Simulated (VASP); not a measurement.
# ZrRe2 with r2SCAN: from relaxation to properties, part 4 of 8

Aim: relax ZrRe2, then compute properties on the relaxed cell. The start is a computed cell from the Materials Project.

VASP 6.6.1; r2SCAN; plane waves and PAW (Zr_sv, Re).

So far. Step 3 (Single point with fields (r2SCAN)): In this run the pressure is 0.07 GPa, small enough to go on. Step 4 (Bands along the symmetry lines (r2SCAN)): There is no gap at this level.

### 5. Density of states (r2SCAN)

Here the states are counted by energy and projected on the atoms. The mesh is finer than in the run before.

Contents of INCAR:

```
SYSTEM = ZrRe2
PREC = Accurate
ENCUT = 400
EDIFF = 1E-06
NELM = 100
ISMEAR = -5
SIGMA = 0.2
LREAL = .FALSE.
ALGO = Normal
METAGGA = R2SCAN
LASPH = .TRUE.
NBANDS = 80
LORBIT = 11
LWAVE = .FALSE.
LCHARG = .FALSE.
KPAR = 8
NEDOS = 2001
```

Contents of POSCAR:

```
ZrRe2
1.0
    5.2678669738      0.0000000000      0.0000000000
   -2.6339334869      4.5621066231      0.0000000000
    0.0000000000      0.0000000000      8.6452029665
Zr Re
4 8
Direct
    0.3333333300      0.6666666700      0.4363658626
    0.6666666700      0.3333333300      0.9363658626
    0.6666666700      0.3333333300      0.5636341374
    0.3333333300      0.6666666700      0.0636341374
    0.6565673328      0.8282836614      0.7500000000
    0.3434326672      0.1717163386      0.2500000000
    0.8282836614      0.1717163386      0.2500000000
    0.1717163386      0.3434326672      0.7500000000
    0.1717163386      0.8282836614      0.7500000000
    0.8282836614      0.6565673328      0.2500000000
    0.0000000000      0.0000000000      0.5000000000
    0.0000000000      0.0000000000      0.0000000000
```

Contents of KPOINTS:

```
Automatic mesh
0
Gamma
7 7 4
0 0 0
```

Potentials, in the order of the species: Zr_sv and Re (PBE family, release 64).

The run is started by

```console
mpirun -np 8 vasp_std
```

The program printed:

```text
[... set-up lines as in an earlier step ...]
 entering main loop
       N       E                     dE             d eps       ncg     rms          rms(c)
DAV:   1     0.878484290161E+03    0.87848E+03   -0.36610E+04  7096   0.145E+03
DAV:   2    -0.342236409869E+03   -0.12207E+04   -0.11146E+04  7208   0.105E+03
DAV:   3    -0.505848284547E+03   -0.16361E+03   -0.14366E+03  7672   0.456E+02
DAV:   4    -0.535217292646E+03   -0.29369E+02   -0.28005E+02  7328   0.173E+02
DAV:   5    -0.544138286659E+03   -0.89210E+01   -0.88212E+01  7280   0.888E+01    0.785E+01
DAV:   6    -0.516603584656E+03    0.27535E+02   -0.26820E+01  6600   0.488E+01    0.291E+01
DAV:   7    -0.516258005512E+03    0.34558E+00   -0.10408E+01  7104   0.210E+01    0.142E+01
DAV:   8    -0.515685046553E+03    0.57296E+00   -0.26203E+00  6928   0.218E+01    0.273E+00
DAV:   9    -0.515750592681E+03   -0.65546E-01   -0.64953E-01  7200   0.566E+00    0.118E+00
DAV:  10    -0.515751168434E+03   -0.57575E-03   -0.10128E-01  7184   0.254E+00    0.439E-01
DAV:  11    -0.515755011181E+03   -0.38427E-02   -0.21556E-02  7464   0.145E+00    0.355E-01
DAV:  12    -0.515755105487E+03   -0.94306E-04   -0.46237E-03  7320   0.810E-01    0.210E-01
DAV:  13    -0.515755241256E+03   -0.13577E-03   -0.10390E-03  7032   0.232E-01    0.661E-02
DAV:  14    -0.515755240676E+03    0.57912E-06   -0.23488E-04  7464   0.140E-01    0.264E-02
DAV:  15    -0.515755238132E+03    0.25447E-05   -0.65187E-05  6176   0.773E-02    0.196E-02
DAV:  16    -0.515755238997E+03   -0.86542E-06   -0.13413E-05  4032   0.270E-02    0.884E-03
DAV:  17    -0.515755240953E+03   -0.19561E-05   -0.37767E-06  3880   0.156E-02    0.348E-03
DAV:  18    -0.515755240990E+03   -0.36409E-07   -0.11648E-06  3608   0.125E-02
   1 F= -.51575524E+03 E0= -.51575524E+03  d E =0.000000E+00
 -----------------------------------------------------------------------------
|                                                                             |
|           W    W    AA    RRRRR   N    N  II  N    N   GGGG   !!!           |
|           W    W   A  A   R    R  NN   N  II  NN   N  G    G  !!!           |
|           W    W  A    A  R    R  N N  N  II  N N  N  G       !!!           |
|           W WW W  AAAAAA  RRRRR   N  N N  II  N  N N  G  GGG   !            |
|           WW  WW  A    A  R   R   N   NN  II  N   NN  G    G                |
|           W    W  A    A  R    R  N    N  II  N    N   GGGG   !!!           |
|                                                                             |
|     Tetrahedron method does not include variations of the Fermi             |
|     occupations, so forces and stress will be inaccurate. We suggest        |
|     using a different smearing scheme ISMEAR = 1 or 2 for metals in         |
|     relaxations.                                                            |
|                                                                             |
 -----------------------------------------------------------------------------
```

Wall time 1.8 min (8 MPI ranks of Intel Xeon 6975P-C (Granite Rapids), shared host); peak memory 3.5 GiB; 12 min of CPU time.

OUTCAR, selected parts (step 5):

```text
   k-points           NKPTS =     24   k-points in BZ     NKDIM =     24   number of bands    NBANDS=     80

   NELECT =     104.0000    total number of electrons

 E-fermi :   8.5850

 k-point     1 :       0.0000    0.0000    0.0000
  band No.  band energies     occupation
    ...
     45       7.8879      2.00000
     46       7.8879      2.00000
     47       8.4008      2.00000
     48       8.5029      2.00000
     49       8.7064      1.06356
     50       8.7064      0.00000
     51       8.8903      0.00000
     52       8.8903      0.00000
     53       8.8971      0.00000
     54       9.2843      0.00000
    ...

  Total        0.5485254      0.5485254      0.1272633      0.0000000      0.0000000      0.0000000
  in kB        4.2299174      4.2299174      0.9813826      0.0000000      0.0000000      0.0000000
  external PRESSURE =       3.1470725 kB  Pullay stress =       0.0000000 kB

 POSITION                                       TOTAL-FORCE (eV/Angst)
 -----------------------------------------------------------------------------------
     -0.00000      3.04140      3.77247         0.000000      0.000000      0.143442
      2.63393      1.52070      8.09507         0.000000      0.000000      0.143442
      2.63393      1.52070      4.87273         0.000000      0.000000     -0.143442
     -0.00000      3.04140      0.55013         0.000000      0.000000     -0.143442
      1.27707      3.77872      6.48390         0.008328      0.004808     -0.000000
      1.35687      0.78339      2.16130        -0.008328     -0.004808      0.000000
      3.91100      0.78339      2.16130         0.008328     -0.004808      0.000000
      0.00000      1.56678      6.48390         0.000000     -0.009617      0.000000
     -1.27707      3.77872      6.48390        -0.008328      0.004808     -0.000000
      2.63393      2.99533      2.16130        -0.000000      0.009617      0.000000
      0.00000      0.00000      4.32260         0.000000      0.000000      0.000000
      0.00000      0.00000      0.00000         0.000000      0.000000      0.000000
 -----------------------------------------------------------------------------------
    total drift:                                0.000031     -0.000018      0.000016

  FREE ENERGIE OF THE ION-ELECTRON SYSTEM (eV)
  ---------------------------------------------------
  free  energy   TOTEN  =      -515.7552409897 eV

  energy  without entropy=     -515.7552409897  energy(sigma->0) =     -515.75524099

[... 7 parts as in an earlier step ...]

[... 9 further parts left out ...]
```

On this mesh force components of up to 0.14 eV/Å appear, so the relaxed positions are not converged with the sampling. With tetrahedra the forces and stress of a metal are not exact derivatives of the energy.

Numbers from this step:

```
irreducible k-points   : 24
free energy (TOTEN)    : -515.7552 eV
Fermi energy           : 8.585 eV
pressure               : 0.3147 GPa
DOS at the Fermi level : 11.18 states/eV/cell
```

The density of states has structure finer than the step of the table below, so its rows give means over 0.5 eV, whole bins alone (the curve runs from -12.0 to 0.572 eV). Peaks (eV: height): total -5.71: 16.1, -3.49: 26.6, -2.57: 17.5, -2.10: 16.9; Re d -4.97: 7.61, -3.49: 18.0, -2.57: 9.63, 0.29: 8.24; Zr d -5.71: 0.856, -3.49: 1.55, -2.10: 2.16, 0.29: 3.37; Re p -5.71: 0.939, -3.49: 1.13, -2.57: 1.55, -2.10: 2.12; Re s -7.18: 1.30, -5.71: 4.35, -4.78: 1.34.

States under -12.0 eV and over 0.6 eV are left out. Density of states against energy, zero at the Fermi level; means over each step; values in states/eV/cell:

| energy (eV) | total | Re d | Zr d | Re p | Re s | Zr p | Zr s |
| --- | --- | --- | --- | --- | --- | --- | --- |
| -10.0 | 0 | 0 | 0 | 0 | 0 | 0 | 0 |
| -9.5 | 0.00222 | 2.2e-4 | 0 | 1.1e-5 | 0.00130 | 0 | 1.1e-4 |
| -9.0 | 0.325 | 0.0346 | 1.8e-4 | 0.00592 | 0.188 | 0.00118 | 0.0150 |
| -8.5 | 0.781 | 0.0965 | 0.00195 | 0.0265 | 0.438 | 0.00562 | 0.0298 |
| -8.0 | 1.28 | 0.195 | 0.00729 | 0.0642 | 0.692 | 0.0132 | 0.0350 |
| -7.5 | 2.24 | 0.404 | 0.0235 | 0.146 | 1.16 | 0.0289 | 0.0350 |
| -7.0 | 2.03 | 0.423 | 0.0386 | 0.153 | 0.989 | 0.0263 | 0.0179 |
| -6.5 | 1.44 | 0.460 | 0.0378 | 0.0965 | 0.524 | 0.0146 | 0.0252 |
| -6.0 | 5.05 | 2.28 | 0.187 | 0.239 | 1.05 | 0.0321 | 0.142 |
| -5.5 | 8.09 | 3.58 | 0.435 | 0.385 | 1.55 | 0.0451 | 0.214 |
| -5.0 | 12.2 | 6.33 | 0.626 | 0.570 | 1.16 | 0.0732 | 0.426 |
| -4.5 | 10.1 | 5.83 | 0.502 | 0.495 | 0.608 | 0.101 | 0.228 |
| -4.0 | 9.55 | 6.41 | 0.443 | 0.321 | 0.349 | 0.136 | 0.0328 |
| -3.5 | 18.0 | 12.2 | 1.01 | 0.725 | 0.475 | 0.198 | 0.0663 |
| -3.0 | 12.8 | 8.13 | 0.941 | 0.860 | 0.273 | 0.113 | 0.0725 |
| -2.5 | 14.9 | 8.01 | 1.73 | 1.39 | 0.296 | 0.151 | 0.0811 |
| -2.0 | 14.4 | 6.86 | 1.81 | 1.75 | 0.273 | 0.209 | 0.0645 |
| -1.5 | 11.8 | 5.32 | 1.49 | 1.54 | 0.186 | 0.229 | 0.0432 |
| -1.0 | 7.39 | 3.58 | 0.933 | 0.989 | 0.0941 | 0.102 | 0.0223 |
| -0.5 | 6.47 | 3.56 | 0.885 | 0.597 | 0.0563 | 0.0578 | 0.0186 |
| 0.0 | 10.5 | 6.01 | 1.90 | 0.557 | 0.0558 | 0.0536 | 0.0250 |

Force by atom:

| atom | x (eV/Å) | y (eV/Å) | z (eV/Å) | size |
| --- | --- | --- | --- | --- |
| Zr1 | 0.000 | 0.000 | 0.143 | 0.143 |
| Zr2 | 0.000 | 0.000 | 0.143 | 0.143 |
| Zr3 | 0.000 | 0.000 | -0.143 | 0.143 |
| Zr4 | 0.000 | 0.000 | -0.143 | 0.143 |
| Re5 | 0.008 | 0.005 | 0.000 | 0.010 |
| Re6 | -0.008 | -0.005 | 0.000 | 0.010 |
| Re7 | 0.008 | -0.005 | 0.000 | 0.010 |
| Re8 | 0.000 | -0.010 | 0.000 | 0.010 |
| Re9 | -0.008 | 0.005 | 0.000 | 0.010 |
| Re10 | 0.000 | 0.010 | 0.000 | 0.010 |
| Re11 | 0.000 | 0.000 | 0.000 | 0.000 |
| Re12 | 0.000 | 0.000 | 0.000 | 0.000 |

The finer mesh and the other smearing move the Fermi level by -0.01 eV from the 5×5×3 run, a small shift, which tests the Fermi level alone. Of the states within 0.3 eV of the Fermi level, the largest shares in the PAW spheres are Re d 57 %, Zr d 18 % and Re p 5 %. The rest lies in smaller channels or between the spheres.

(Part 4 of 8 ends here.)

[Lines on the potential files, build, host, timing and source positions are cut from VASP's logs without a mark.]

[Logs are printed without paths, hosts, clocks, repeated set-up lines and the standing remarks that a program may print on its own settings, such as how far it seeks lower states.]

[Hosts, paths, dates, database ids (printed as entryN), source tags and the programs' standing remarks are cut or masked in the printed files.]

[A measured line is paired with the nearest computed mode of its activity, which favours agreement.]

[In band tables of VASP the shares of atoms and orbitals are scaled to a sum of 1 inside the atoms' spheres.]
